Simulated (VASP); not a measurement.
Method: optB88-vdW, VASP's PBE PAW potentials (set 64) (plane waves; VASP).

VASP ran on this input.

**KPOINTS**
```
Automatic mesh
0
Gamma
13 13 13
0 0 0
```

POSCAR:
```
TiN
1
    0.0000000000     2.1200000000     2.1200000000
    2.1200000000     0.0000000000     2.1200000000
    2.1200000000     2.1200000000     0.0000000000
Ti N
1 1
Direct
  0.0000000000   0.0000000000   0.0000000000
  0.5000000000   0.5000000000   0.5000000000
```

**INCAR**
```
AGGAC = 0.0
ALGO = Normal
EDIFF = 1E-6
EDIFFG = -0.01
ENCUT = 520
GGA = BO
IBRION = 2
ISIF = 3
ISMEAR = 1
LASPH = .TRUE.
LCHARG = .FALSE.
LMAXMIX = 4
LREAL = .FALSE.
LUSE_VDW = .TRUE.
LWAVE = .FALSE.
NELM = 100
NSW = 60
PARAM1 = 0.1833333333
PARAM2 = 0.22
PREC = Accurate
SIGMA = 0.1
SYSTEM = TiN
```

POTCAR, in this order: Ti_sv N (PBE.64 set). Program: vasp_std.

The run wrote:

### OUTCAR
```
 ion  position               nearest neighbor table
   1  0.000  0.000  0.000-   2 2.12   2 2.12   2 2.12   2 2.12   2 2.12   2 2.12
   2  0.500  0.500  0.500-   1 2.12   1 2.12   1 2.12   1 2.12   1 2.12   1 2.12
  LATTYP: Found a face centered cubic cell.
 ALAT       =     4.2400000000
 Subroutine PRICEL returns:
 Original cell was already a primitive cell.
 Subroutine GETGRP returns: Found 48 space group operations
The static configuration has the point symmetry O_h .
The dynamic configuration has the point symmetry O_h .
 Subroutine INISYM returns: Found 48 space group operations
 Subroutine IBZKPT returns following result:
 Found     84 irreducible k-points:

 Following reciprocal coordinates:
            Coordinates               Weight
  0.000000  0.000000  0.000000      1.000000
  0.076923  0.000000  0.000000      8.000000
  0.153846  0.000000  0.000000      8.000000
  0.230769  0.000000  0.000000      8.000000
  0.307692  0.000000  0.000000      8.000000
  0.384615  0.000000  0.000000      8.000000
  0.461538  0.000000  0.000000      8.000000
  0.076923  0.076923  0.000000      6.000000
  0.153846  0.076923  0.000000     24.000000
  0.230769  0.076923  0.000000     24.000000
  0.307692  0.076923  0.000000     24.000000
  0.384615  0.076923  0.000000     24.000000
  0.461538  0.076923  0.000000     24.000000
 -0.461538  0.076923  0.000000     24.000000
 -0.384615  0.076923  0.000000     24.000000
 -0.307692  0.076923  0.000000     24.000000
 -0.230769  0.076923  0.000000     24.000000
 -0.153846  0.076923  0.000000     24.000000
 -0.076923  0.076923  0.000000     12.000000
  0.153846  0.153846  0.000000      6.000000
  0.230769  0.153846  0.000000     24.000000
  0.307692  0.153846  0.000000     24.000000
  0.384615  0.153846  0.000000     24.000000
  0.461538  0.153846  0.000000     24.000000
 -0.461538  0.153846  0.000000     24.000000
 -0.384615  0.153846  0.000000     24.000000
 -0.307692  0.153846  0.000000     24.000000
 -0.230769  0.153846  0.000000     24.000000
 -0.153846  0.153846  0.000000     12.000000
  0.230769  0.230769  0.000000      6.000000
  0.307692  0.230769  0.000000     24.000000
  0.384615  0.230769  0.000000     24.000000
  0.461538  0.230769  0.000000     24.000000
 -0.461538  0.230769  0.000000     24.000000
 -0.384615  0.230769  0.000000     24.000000
 -0.307692  0.230769  0.000000     24.000000
 -0.230769  0.230769  0.000000     12.000000
  0.307692  0.307692  0.000000      6.000000
  0.384615  0.307692  0.000000     24.000000
  0.461538  0.307692  0.000000     24.000000
   k-points           NKPTS =     84   k-points in BZ     NKDIM =     84   number of bands    NBANDS=     12
   number of dos      NEDOS =    301   number of ions     NIONS =      2
   total plane-waves  NPLWV =  13824
   dimension x,y,z NGX =    24 NGY =   24 NGZ =   24
   dimension x,y,z NGXF=    48 NGYF=   48 NGZF=   48
   ions per type =               1   1
   PREC   = accura    normal or accurate (medium, high low for compatibility)
   ISTART =      0    job   : 0-new  1-cont  2-samecut
   ICHARG =      2    charge: 1-file 2-atom 10-const
   ISPIN  =      1    spin polarized calculation?
   LNONCOLLINEAR =      F non collinear calculations
   LSORBIT =      F    spin-orbit coupling
   INIWAV =      1    electr: 0-lowe 1-rand  2-diag
   ENCUT  =  520.0 eV  38.22 Ry    6.18 a.u.   5.57  5.57  5.57*2*pi/ulx,y,z
   NELM   =    100;   NELMIN=  2; NELMDL= -5     # of ELM steps
   EDIFF  = 0.1E-05   stopping-criterion for ELM
   LREAL  =      F    real-space projection
   NLSPLINE    = F    spline interpolate recip. space projectors
   LMAXMIX     =    4 max onsite mixed and CHGCAR
...
```

OSZICAR:
```
       N       E                     dE             d eps       ncg     rms          rms(c)
DAV:   1     0.147777227255E+03    0.14778E+03   -0.90987E+03  2020   0.171E+03
DAV:   2    -0.754377890290E+01   -0.15532E+03   -0.14902E+03  2148   0.419E+02
DAV:   3    -0.202329769379E+02   -0.12689E+02   -0.12372E+02  2460   0.116E+02
DAV:   4    -0.208704195161E+02   -0.63744E+00   -0.63548E+00  2756   0.250E+01
DAV:   5    -0.208904087159E+02   -0.19989E-01   -0.19987E-01  2688   0.379E+00    0.185E+01
DAV:   6    -0.158870810131E+02    0.50033E+01   -0.33881E+01  2464   0.720E+01    0.685E+00
DAV:   7    -0.155483177671E+02    0.33876E+00   -0.39709E+00  2392   0.256E+01    0.493E+00
DAV:   8    -0.155440621714E+02    0.42556E-02   -0.62327E-01  2220   0.115E+01    0.158E+00
DAV:   9    -0.155207634815E+02    0.23299E-01   -0.72287E-02  2636   0.401E+00    0.107E+00
DAV:  10    -0.155149135276E+02    0.58500E-02   -0.54614E-02  2260   0.368E+00    0.300E-01
DAV:  11    -0.155143034799E+02    0.61005E-03   -0.30829E-03  2228   0.882E-01    0.110E-01
DAV:  12    -0.155142172800E+02    0.86200E-04   -0.51011E-04  2800   0.331E-01    0.453E-02
DAV:  13    -0.155142104535E+02    0.68265E-05   -0.51064E-05  2356   0.762E-02    0.123E-02
DAV:  14    -0.155142104106E+02    0.42900E-07   -0.70563E-06  2152   0.396E-02
   1 F= -.15514210E+02 E0= -.15513993E+02  d E =-.155142E+02
       N       E                     dE             d eps       ncg     rms          rms(c)
DAV:   1    -0.155306633519E+02   -0.16453E-01   -0.42775E-01  2020   0.107E+01    0.124E+00
DAV:   2    -0.155154272362E+02    0.15236E-01   -0.64196E-02  2168   0.408E+00    0.349E-01
DAV:   3    -0.155134863845E+02    0.19409E-02   -0.12016E-02  2384   0.999E-01    0.133E-01
DAV:   4    -0.155135049208E+02   -0.18536E-04   -0.35754E-03  2156   0.702E-01    0.830E-02
DAV:   5    -0.155137290226E+02   -0.22410E-03   -0.43467E-04  3040   0.208E-01    0.549E-02
DAV:   6    -0.155137963406E+02   -0.67318E-04   -0.77599E-05  2276   0.716E-02    0.537E-02
DAV:   7    -0.155139293225E+02   -0.13298E-03   -0.23598E-04  3136   0.131E-01    0.514E-03
DAV:   8    -0.155139299203E+02   -0.59777E-06   -0.20229E-05  2532   0.323E-02    0.411E-03
DAV:   9    -0.155139300088E+02   -0.88588E-07   -0.80287E-07  1416   0.750E-03
   2 F= -.15513930E+02 E0= -.15513720E+02  d E =0.280402E-03
       N       E                     dE             d eps       ncg     rms          rms(c)
DAV:   1    -0.155204216440E+02   -0.64917E-02   -0.14996E-01  2024   0.626E+00    0.735E-01
DAV:   2    -0.155150405308E+02    0.53811E-02   -0.21630E-02  2172   0.239E+00    0.207E-01
DAV:   3    -0.155143594644E+02    0.68107E-03   -0.40735E-03  2396   0.577E-01    0.787E-02
DAV:   4    -0.155143619762E+02   -0.25118E-05   -0.12351E-03  2136   0.417E-01    0.495E-02
DAV:   5    -0.155144410234E+02   -0.79047E-04   -0.15929E-04  3040   0.129E-01    0.309E-02
DAV:   6    -0.155144651764E+02   -0.24153E-04   -0.30189E-05  2224   0.477E-02    0.323E-02
DAV:   7    -0.155145067621E+02   -0.41586E-04   -0.72672E-05  3148   0.779E-02    0.286E-03
DAV:   8    -0.155145078551E+02   -0.10930E-05   -0.50597E-06  2356   0.174E-02    0.185E-03
DAV:   9    -0.155145078844E+02   -0.29274E-07   -0.16221E-07  1008   0.396E-03
   3 F= -.15514508E+02 E0= -.15514294E+02  d E =-.297474E-03
```

**OUTCAR**
```
------------------------ aborting loop because EDIFF is reached ----------------------------------------
  FORCE on cell =-STRESS in cart. coord.  units (eV):
  Direction    XX          YY          ZZ          XY          YZ          ZX
  --------------------------------------------------------------------------------------
  Total       -0.0027103     -0.0027103     -0.0027103     -0.0000000     -0.0000000      0.0000000
  in kB       -0.2269366     -0.2269366     -0.2269366     -0.0000000     -0.0000000      0.0000000
  external PRESSURE =      -0.2269366 kB  Pullay stress =       0.0000000 kB
  volume of cell :       19.13
      direct lattice vectors                 reciprocal lattice vectors
    -0.000000000  2.122906656  2.122906656    -0.235526135  0.235526135  0.235526135
     2.122906656  0.000000000  2.122906656     0.235526135 -0.235526135  0.235526135
     2.122906656  2.122906656  0.000000000     0.235526135  0.235526135 -0.235526135
 POSITION                                       TOTAL-FORCE (eV/Angst)
 -----------------------------------------------------------------------------------
      0.00000      0.00000      0.00000         0.000000     -0.000000     -0.000000
      2.12291      2.12291      2.12291        -0.000000      0.000000      0.000000
 -----------------------------------------------------------------------------------
    total drift:                                0.000000     -0.000000     -0.000000
  FREE ENERGIE OF THE ION-ELECTRON SYSTEM (eV)
  ---------------------------------------------------
  free  energy   TOTEN  =       -15.5145078844 eV

  energy  without entropy=      -15.5138652625  energy(sigma->0) =      -15.51429368

 reached required accuracy - stopping structural energy minimisation
```
(Selected blocks of OUTCAR.)

CONTCAR:
```
TiN
   1.00000000000000
    -0.0000000000000000    2.1229066555291451    2.1229066555291451
     2.1229066555291451    0.0000000000000000    2.1229066555291451
     2.1229066555291451    2.1229066555291451    0.0000000000000000
  Ti              N
     1     1
Direct
     0.0000000000000000    0.0000000000000000    0.0000000000000000
     0.5000000000000000    0.5000000000000000    0.5000000000000000
```

The compound is TiN in the rock salt structure. This run relaxes it. Symmetry was kept, so distortions that lower it aren't found. The electron count is odd and the run is not spin-polarised, which forces a metal.
